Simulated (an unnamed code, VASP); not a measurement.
# Ga13P9O42 (amorphous 59Ga2O3-41P2O5 (mol %)) in two plane-wave programs, part 2 of 2

Wanted: the spread between two codes on one cell, functional and k mesh. The cell is taken from a series of runs on this material, whose earlier steps may have relaxed, scaled, displaced or heated it; both programs get it as it stands.

VASP 6.6.1 and the unnamed code.

So far. Step 2 (unnamed code: single point, PBE): The run ends at a pressure of -0.85 GPa, with forces up to 3.4 eV/Å.

## Step 3: VASP: single point, PBE

Level of this step: PBE; plane waves and PAW (Ga_d, P, O) (VASP).

The same cell, functional, mesh and smearing now go to VASP, with its own data sets.

Lines of VASP's logs that name or quote its potential files are left out.

INCAR reads:

```
SYSTEM = Ga13P9O42
PREC = Accurate
ENCUT = 600
EDIFF = 1E-06
NELM = 120
ISMEAR = -1
SIGMA = 0.05
LREAL = Auto
ALGO = Normal
GGA = PE
NBANDS = 280
LORBIT = 11
LWAVE = .FALSE.
LCHARG = .FALSE.
ISIF = 2
LASPH = .TRUE.
GGA_COMPAT = .FALSE.
EFERMI = MIDGAP
NCORE = 2
```

POSCAR reads:

```
Ga13P9O42
1.0
    9.0374300000      0.0000000000      0.0000000000
    0.0000000000      9.0374300000      0.0000000000
    0.0000000000      0.0000000000      9.0374300000
Ga P O
13 9 42
Direct
    0.1599500000      0.7360600000      0.6946200000
    0.3272200000      0.0306200000      0.2408000000
    0.0681500000      0.1710000000      0.5144600000
    0.5652400000      0.6691800000      0.5918900000
    0.5565600000      0.2097700000      0.8322500000
    0.0425100000      0.4641600000      0.9545800000
    0.4900800000      0.8168800000      0.8945100000
    0.9167400000      0.9752800000      0.2589000000
    0.1841600000      0.4289700000      0.3411300000
    0.2400800000      0.0878000000      0.8530700000
    0.5360200000      0.2920800000      0.4331100000
    0.4271600000      0.9880000000      0.5697800000
    0.6755400000      0.5198600000      0.9665900000
    0.8466500000      0.3484000000      0.2338900000
    0.6044800000      0.7788400000      0.2371400000
    0.8399800000      0.9205300000      0.6171600000
    0.1791200000      0.7797800000      0.0130100000
    0.1795200000      0.7486200000      0.3681100000
    0.3658000000      0.3386600000      0.1000400000
    0.8774000000      0.0787400000      0.9237800000
    0.2999700000      0.4147100000      0.6766300000
    0.8182000000      0.4351900000      0.6717800000
    0.2088900000      0.3928100000      0.0667300000
    0.6985200000      0.3556200000      0.3127300000
    0.8467200000      0.4162400000      0.0765100000
    0.2289100000      0.6380700000      0.2516300000
    0.4976100000      0.3940300000      0.0119500000
    0.3848200000      0.3675600000      0.2671000000
    0.5340700000      0.7121000000      0.3754000000
    0.9042700000      0.0243500000      0.4995600000
    0.8820200000      0.1840500000      0.2215700000
    0.4506500000      0.0138200000      0.8391100000
    0.6961900000      0.3799600000      0.7784800000
    0.1624000000      0.8738100000      0.8676900000
    0.3285500000      0.7084800000      0.9759900000
    0.8501400000      0.0098300000      0.7666400000
    0.6530300000      0.6569000000      0.1301400000
    0.9785900000      0.4220100000      0.3101100000
    0.6224700000      0.6726800000      0.8263600000
    0.7268900000      0.1479400000      0.9528200000
    0.1981600000      0.9022800000      0.1255700000
    0.9236200000      0.5018700000      0.7851200000
    0.4393400000      0.4710400000      0.6006900000
    0.0161000000      0.1772600000      0.9028700000
    0.3889800000      0.7867200000      0.6701800000
    0.2807900000      0.8767300000      0.4064600000
    0.1612900000      0.1613000000      0.3242700000
    0.7329800000      0.8750300000      0.2838800000
    0.2075400000      0.0603900000      0.6383400000
    0.6783200000      0.8765000000      0.6007800000
    0.5021900000      0.8767500000      0.1420400000
    0.9104000000      0.9581200000      0.0343100000
    0.9026600000      0.3086800000      0.5987800000
    0.5490400000      0.1822500000      0.6198200000
    0.3294800000      0.2910000000      0.7893200000
    0.7439600000      0.5407400000      0.5663100000
    0.0293300000      0.8115200000      0.3330100000
    0.1729800000      0.6428500000      0.4999600000
    0.0558700000      0.6679000000      0.0108300000
    0.2093300000      0.3499200000      0.5483200000
    0.4702200000      0.0965700000      0.3745200000
    0.9545900000      0.7991900000      0.6426000000
    0.2144500000      0.5284500000      0.7652100000
    0.3548000000      0.1719700000      0.0701200000
```

KPOINTS reads:

```
Automatic mesh
0
Gamma
1 1 1
0 0 0
```

Potentials, in the order of the species: Ga_d, P and O (PBE family, release 64).

On the command line:

```
$ mpirun -np 8 vasp_gam
```

Numbers of over 12 decimals in the logs are rounded to 6 here.

The log of the run:

```text
[banner, memory and clock lines left out]
running    8 mpi-ranks, on    1 nodes
[...]
LDA part: xc-table for (Slater+PW92), standard interpolation
 POSCAR, INCAR and KPOINTS ok, starting setup
[...]
entering main loop
       N       E                     dE             d eps       ncg     rms          rms(c)
DAV:   1     0.130365163685E+05    0.13037E+05   -0.20163E+05   656   0.312E+03
DAV:   2     0.334866402717E+04   -0.96879E+04   -0.88317E+04   560   0.102E+03
DAV:   3     0.935281988644E+01   -0.33393E+04   -0.31460E+04   744   0.391E+02
DAV:   4    -0.445884088977E+03   -0.45524E+03   -0.44522E+03   736   0.155E+02
[...]
DAV:  16    -0.410758825057E+03   -0.86930E-05   -0.94252E-05   704   0.372E-02    0.116E-02
DAV:  17    -0.410758825233E+03   -0.17650E-06   -0.10952E-05   616   0.257E-02    0.594E-03
DAV:  18    -0.410758825694E+03   -0.46015E-06   -0.70099E-06   632   0.112E-02
   1 F= -.41075883E+03 E0= -.41075882E+03  d E =-.420694E-05
```

OUTCAR, selected parts (step 3):

```text
  Total      -16.2173182     -4.7926343      1.9673469      2.8127342      5.6701764      4.7806794
  in kB      -35.2009822    -10.4027948      4.2702833      6.1052639     12.3075699     10.3768458
  external PRESSURE =     -13.7778312 kB  Pullay stress =       0.0000000 kB

 POSITION                                       TOTAL-FORCE (eV/Angst)
 -----------------------------------------------------------------------------------
      1.44554      6.65209      6.27758         0.171555      0.445325     -0.901423
      2.95723      0.27673      2.17621        -0.366198     -0.413699      0.696657
      0.61590      1.54540      4.64940         0.715427     -0.686913      0.378989
      5.10832      6.04767      5.34916         0.452148      0.252987      0.081671
      5.02987      1.89578      7.52140         1.025903     -0.531988     -1.269867
      0.38418      4.19481      8.62695        -0.052711      0.184700     -0.289039
      4.42906      7.38250      8.08407        -0.619210     -0.662042      0.742965
      8.28497      8.81402      2.33979        -0.854321     -0.344194     -0.576984
      1.66433      3.87679      3.08294        -0.307920      0.297580     -0.464326
      2.16971      0.79349      7.70956        -0.784170     -0.343427     -1.511556
      4.84424      2.63965      3.91420         0.395334     -1.720611      0.227978
      3.86043      8.92898      5.14935        -0.801437      1.065028     -0.093230
      6.10515      4.69820      8.73549        -0.563852      1.216633      0.186810
      7.65154      3.14864      2.11376         0.927970     -2.680975      1.850067
[...]
-----------------------------------------------------------------------------------
    total drift:                                0.000596      0.022090     -0.002462

  FREE ENERGIE OF THE ION-ELECTRON SYSTEM (eV)
  ---------------------------------------------------
  free  energy   TOTEN  =      -410.7588256936 eV

  energy  without entropy=     -410.7588214867  energy(sigma->0) =     -410.75882359

[... 3 further parts left out ...]
[key lines of the parts left out:]
E-fermi :   3.8064
```

The run ends at a pressure of -1.38 GPa, with forces up to 3.4 eV/Å.

## Step 4: Side by side

Known differences besides the potentials themselves: the cutoff is 420 eV in the unnamed code and 600 eV in VASP (PREC = Accurate, projectors in real space). Total energies have different zeros and are not compared.

The two programs side by side:

```tsv
quantity	unnamed code	VASP	difference
pressure (GPa)	-0.85	-1.38	+0.53
gap on the k mesh (eV)	1.385	1.361	+0.024
```

Forces on 9 of the 64 atoms, those with the largest forces and the largest differences (eV/Å; atoms numbered as in POSCAR):

```tsv
atom	unnamed code x, y, z	VASP x, y, z
P14	0.937, -2.687, 1.834	0.928, -2.681, 1.850
P16	1.701, -1.131, 1.550	1.704, -1.085, 1.599
P17	2.698, 0.297, -0.115	2.635, 0.277, -0.104
O25	-0.359, 1.497, -2.407	-0.367, 1.442, -2.284
O33	-2.158, -0.442, 2.479	-2.067, -0.410, 2.398
O34	-1.147, 0.931, -2.231	-1.148, 0.886, -2.132
O42	1.813, 1.842, 2.015	1.711, 1.776, 1.902
O48	1.800, 1.000, 0.622	1.668, 0.903, 0.570
O59	-1.381, -1.121, 0.148	-1.256, -0.994, 0.165
```

The forces differ by 57 meV/Å r.m.s., which is 5.9 % of the r.m.s. force of 0.965 eV/Å (both taken over all components). A gap on the mesh is an upper bound, since the band edges may lie between its points.

## Step 5: Results

```
r.m.s. force difference (single point, PBE) : 5.9 % of the r.m.s. force
difference in pressure (single point, PBE)  : 0.53 GPa
```

The r.m.s. force difference is 5.9 % of the r.m.s. force (single point, PBE), beyond the 3 % picked in this series as the mark of a large difference. What causes the difference of the single point, PBE pair stays open here. How closely two codes agree says nothing of how well the functional describes the real material.

[Lines on the potential files, build, host, timing and source positions are cut from VASP's logs without a mark.]

[Logs are printed without paths, hosts, clocks, repeated set-up lines and the standing remarks that a program may print on its own settings, such as how far it seeks lower states.]

[Hosts, paths, dates, database ids (printed as entryN), source tags and the programs' standing remarks are cut or masked in the printed files.]

[VASP runs that did not converge can be left out without a line of their own.]
